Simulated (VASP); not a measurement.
Calculation: vdW-DF2, VASP's PBE PAW potentials (set 64) (plane waves; VASP).

Input for VASP

**POSCAR**
```
Ho
1
    1.8257305103    -3.1622580626     0.0000000000
    1.8257305103     3.1622580626     0.0000000000
    0.0000000000     0.0000000000     5.6369894493
Ho
2
Direct
  0.3333330000   0.6666670000   0.2500000000
  0.6666670000   0.3333330000   0.7500000000
```

### INCAR
```
SYSTEM=Ho
PREC=Accurate; ENCUT=520; LREAL=.FALSE.
LASPH=.TRUE.; ICHARG=11
EDIFF=1E-7; NELM=100; ALGO=Normal
LMAXMIX=6
ISMEAR=0; SIGMA=0.05
GGA=ML; LUSE_VDW=.TRUE.; AGGAC=0.0
ZAB_VDW=-1.8867
LWAVE=.FALSE.; LCHARG=.FALSE.; LORBIT=11
```

### KPOINTS
```
k-points along high-symmetry lines
10
Line-mode
Reciprocal
  0.000000   0.000000   0.000000 ! GAMMA
 -0.000000   0.500000   0.000000 ! M

 -0.000000   0.500000   0.000000 ! M
 -0.333333   0.666667   0.000000 ! K

 -0.333333   0.666667   0.000000 ! K
  0.000000   0.000000   0.000000 ! GAMMA

  0.000000   0.000000   0.000000 ! GAMMA
  0.000000   0.000000   0.500000 ! A

  0.000000   0.000000   0.500000 ! A
 -0.000000   0.500000   0.500000 ! L

 -0.000000   0.500000   0.500000 ! L
 -0.333333   0.666667   0.500000 ! H

 -0.333333   0.666667   0.500000 ! H
  0.000000   0.000000   0.500000 ! A

 -0.000000   0.500000   0.500000 ! L
 -0.000000   0.500000   0.000000 ! M

 -0.333333   0.666667   0.500000 ! H
 -0.333333   0.666667   0.000000 ! K
```

POTCAR, in this order: Ho_3 (PBE.64 set). Program: vasp_std. Read from the step before: CHGCAR.

What VASP printed:

### OSZICAR
```
       N       E                     dE             d eps       ncg     rms          rms(c)
DAV:   1     0.902612129316E+02    0.90261E+02   -0.83601E+03  2657   0.128E+03
DAV:   2     0.194941812297E+01   -0.88312E+02   -0.86506E+02  3478   0.541E+02
DAV:   3    -0.285124967075E+01   -0.48007E+01   -0.44902E+01  3855   0.882E+01
DAV:   4    -0.305546432203E+01   -0.20421E+00   -0.19761E+00  4104   0.132E+01
DAV:   5    -0.306030476618E+01   -0.48404E-02   -0.46690E-02  4038   0.214E+00
DAV:   6    -0.306046182203E+01   -0.15706E-03   -0.15656E-03  4030   0.312E-01
DAV:   7    -0.306046893700E+01   -0.71150E-05   -0.71117E-05  4007   0.585E-02
DAV:   8    -0.306046939818E+01   -0.46118E-06   -0.46149E-06  3670   0.108E-02
DAV:   9    -0.306046942534E+01   -0.27164E-07   -0.26855E-07  2587   0.239E-03
   1 F= -.30604694E+01 E0= -.30578884E+01  d E =-.516208E-02
```

### OUTCAR
```
 val. band max:        2.9123186929   @ k =   0.0000   0.3889   0.0000

 cond. band min:       2.9769536474   @ k =   0.0000   0.5000   0.5000



 k-point     1 :       0.0000    0.0000    0.0000
  band No.  band energies     occupation
      1     -21.4618      2.00000
      2     -20.9929      2.00000
      3     -20.9929      2.00000
      4     -20.8946      2.00000
      5     -20.8946      2.00000
      6     -20.8470      2.00000
      7      -2.2774      2.00000
      8       0.7691      2.00000
      9       4.1238      0.00000
     10       4.6211      0.00000
     11       4.6229      0.00000
     12       5.1924      0.00000
     13       5.3366      0.00000

 k-point     2 :       0.0000    0.0556    0.0000
  band No.  band energies     occupation
      1     -21.4564      2.00000
      2     -21.0035      2.00000
      3     -20.9967      2.00000
      4     -20.9059      2.00000
      5     -20.8959      2.00000
      6     -20.8499      2.00000
      7      -2.2073      2.00000
      8       0.8374      2.00000
      9       4.0345      0.00000
     10       4.4336      0.00000
     11       4.6895      0.00000
     12       5.2596      0.00000
     13       5.3146      0.00000

 k-point     3 :       0.0000    0.1111    0.0000
  band No.  band energies     occupation
      1     -21.4402      2.00000
      2     -21.0338      2.00000
      3     -21.0074      2.00000
      4     -20.9380      2.00000
      5     -20.8997      2.00000
      6     -20.8584      2.00000
      7      -2.0007      2.00000
      8       1.0342      2.00000
      9       3.7902      0.00000
     10       4.0775      0.00000
     11       4.8835      0.00000
     12       5.0431      0.00000
     13       5.4275      0.00000

 k-point     4 :       0.0000    0.1667    0.0000
  band No.  band energies     occupation
      1     -21.4144      2.00000
      2     -21.0803      2.00000
      3     -21.0233      2.00000
      4     -20.9863      2.00000
...
```

The 4f electrons are frozen in the core of the lanthanide potential, so 4f levels and their magnetism are missing. Ho is a metal: bands cross the Fermi level, and the "val. band max" and "cond. band min" that VASP prints only sort the sampled levels by occupation and don't bound a gap. The density is held fixed in this step, so its total energy and stress have no physical meaning.

The compound is Ho in the hcp structure. It was relaxed first.
